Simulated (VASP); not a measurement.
Output of a VASP run:

File OSZICAR:
```
...
RMM:   6    -0.129316853492E+02    0.47082E+00   -0.76260E-01  1877   0.699E+00    0.479E+00
RMM:   7    -0.129245431126E+02    0.71422E-02   -0.27584E-01  1826   0.282E+00    0.222E+00
RMM:   8    -0.129231517014E+02    0.13914E-02   -0.43846E-02  1990   0.208E+00    0.175E-01
RMM:   9    -0.129230616601E+02    0.90041E-04   -0.10611E-02  2089   0.871E-01    0.129E-01
RMM:  10    -0.129229546718E+02    0.10699E-03   -0.23457E-03  2029   0.455E-01    0.498E-02
RMM:  11    -0.129229829776E+02   -0.28306E-04   -0.47054E-04  2327   0.183E-01    0.523E-02
RMM:  12    -0.129229914144E+02   -0.84368E-05   -0.57846E-05  1670   0.574E-02
   1 F= -.12922991E+02 E0= -.12922991E+02  d E =-.129230E+02
       N       E                     dE             d eps       ncg     rms          rms(c)
DAV:   1    -0.130704221010E+02   -0.14744E+00   -0.12840E+01  1707   0.158E+01    0.244E+00
RMM:   2    -0.131105683193E+02   -0.40146E-01   -0.47732E-01  1871   0.442E+00    0.475E-01
RMM:   3    -0.131219293372E+02   -0.11361E-01   -0.12068E-01  2036   0.217E+00    0.607E-01
RMM:   4    -0.131227776389E+02   -0.84830E-03   -0.14350E-02  2329   0.770E-01    0.553E-01
RMM:   5    -0.131228365994E+02   -0.58960E-04   -0.12466E-03  2031   0.228E-01    0.539E-01
RMM:   6    -0.131218772611E+02    0.95934E-03   -0.85043E-04  1557   0.137E-01    0.187E-01
RMM:   7    -0.131218629042E+02    0.14357E-04   -0.59766E-03  1927   0.301E-01    0.496E-01
RMM:   8    -0.131216039742E+02    0.25893E-03   -0.38989E-04  1586   0.122E-01    0.256E-01
RMM:   9    -0.131216059950E+02   -0.20208E-05   -0.85112E-04  1750   0.114E-01    0.317E-02
RMM:  10    -0.131216051757E+02    0.81932E-06   -0.46501E-05  1530   0.501E-02
   2 F= -.13121605E+02 E0= -.13121605E+02  d E =-.198614E+00
       N       E                     dE             d eps       ncg     rms          rms(c)
DAV:   1    -0.131430524809E+02   -0.21446E-01   -0.18671E+01  1704   0.192E+01    0.314E+00
RMM:   2    -0.132045612752E+02   -0.61509E-01   -0.72626E-01  1863   0.545E+00    0.611E-01
RMM:   3    -0.132217590807E+02   -0.17198E-01   -0.18329E-01  2038   0.270E+00    0.750E-01
RMM:   4    -0.132229454969E+02   -0.11864E-02   -0.21461E-02  2313   0.970E-01    0.686E-01
RMM:   5    -0.132225800305E+02    0.36547E-03   -0.18875E-03  2098   0.296E-01    0.625E-01
RMM:   6    -0.132213067858E+02    0.12732E-02   -0.12534E-02  1953   0.430E-01    0.230E-01
RMM:   7    -0.132223716650E+02   -0.10649E-02   -0.39146E-03  1804   0.297E-01    0.201E-01
RMM:   8    -0.132214914852E+02    0.88018E-03   -0.68471E-04  1620   0.154E-01    0.198E-01
RMM:   9    -0.132210598055E+02    0.43168E-03   -0.47177E-03  1998   0.231E-01    0.158E-01
RMM:  10    -0.132210043385E+02    0.55467E-04   -0.33719E-04  1516   0.101E-01    0.761E-02
RMM:  11    -0.132210055253E+02   -0.11868E-05   -0.32452E-05  1448   0.380E-02
   3 F= -.13221006E+02 E0= -.13221006E+02  d E =-.298014E+00
       N       E                     dE             d eps       ncg     rms          rms(c)
DAV:   1    -0.132210945475E+02   -0.90209E-04   -0.20696E-01  2144   0.204E+00    0.108E-01
RMM:   2    -0.132215908075E+02   -0.49626E-03   -0.57783E-03  1759   0.467E-01    0.386E-02
RMM:   3    -0.132216821727E+02   -0.91365E-04   -0.98481E-04  1843   0.212E-01    0.384E-02
RMM:   4    -0.132216899953E+02   -0.78226E-05   -0.17612E-04  1835   0.947E-02    0.269E-02
RMM:   5    -0.132216923251E+02   -0.23297E-05   -0.40972E-05  1551   0.466E-02
   4 F= -.13221692E+02 E0= -.13221692E+02  d E =-.298701E+00
```

**OUTCAR**
```
------------------------ aborting loop because EDIFF is reached ----------------------------------------
  FORCE on cell =-STRESS in cart. coord.  units (eV):
  Direction    XX          YY          ZZ          XY          YZ          ZX
  --------------------------------------------------------------------------------------
  Total        0.0201345      0.0201345      0.0917523     -0.0000000      0.0000000      0.0000000
  in kB        0.4107019      0.4107020      1.8715604     -0.0000000      0.0000000      0.0000000
  external PRESSURE =       0.8976548 kB  Pullay stress =       0.0000000 kB
  volume of cell :       78.55
      direct lattice vectors                 reciprocal lattice vectors
     3.701750524  0.000000000  0.000000000     0.270142462  0.155966809  0.000000000
    -1.850875262  3.205810279  0.000000000     0.000000000  0.311933618  0.000000000
     0.000000000  0.000000000  6.618791798     0.000000000  0.000000000  0.151084976
  FREE ENERGIE OF THE ION-ELECTRON SYSTEM (eV)
  ---------------------------------------------------
  free  energy   TOTEN  =       -13.2216923251 eV

  energy  without entropy=      -13.2216923251  energy(sigma->0) =      -13.22169233

 reached required accuracy - stopping structural energy minimisation
```
(Selected blocks of OUTCAR.)

File POSCAR:
```
SnS2
1
    3.7017505241     0.0000000000     0.0000000000
   -1.8508752621     3.2058102792     0.0000000000
    0.0000000000     0.0000000000     6.6187917981
Sn S
1 2
Direct
  0.0000000000   0.0000000000   0.0000000000
  0.3333330000   0.6666670000   0.2500000000
  0.6666670000   0.3333330000   0.7500000000
```

Task: Write an INCAR and KPOINTS that could have produced this output.

Result: This is not unique; one that fits is the input of the run itself, PBE GGA, plane waves, VASP's PBE PAW potentials (set 64).

### INCAR
```
# general
SYSTEM  = SnS2
PREC    = Normal
ENCUT   = 400
LREAL   = .False.
LASPH   = .True.

# electronic loop
EDIFF   = 1E-5
NELM    = 100
NELMIN  = 4
ALGO    = Fast
LMAXMIX = 4

# smearing
ISMEAR  = 0
SIGMA   = 0.05

# functional
GGA     = PE

# ions
IBRION  = 2
NSW     = 20
ISIF    = 2
EDIFFG  = -0.03

# output
LWAVE   = .False.
LCHARG  = .False.
```

### KPOINTS
```
kpoints
0
Gamma
  9 9 5
```

POTCAR, in this order: Sn_d S (PBE.64 set). Program: vasp_std.

Without a dispersion term in the relaxation, distances and binding between the weakly bound layers, chains or molecules are unreliable, and so is what depends on them.

The compound is SnS2 in the 1T layered structure. This run relaxes the ions in a fixed cell. Symmetry was kept, so distortions that lower it aren't found.
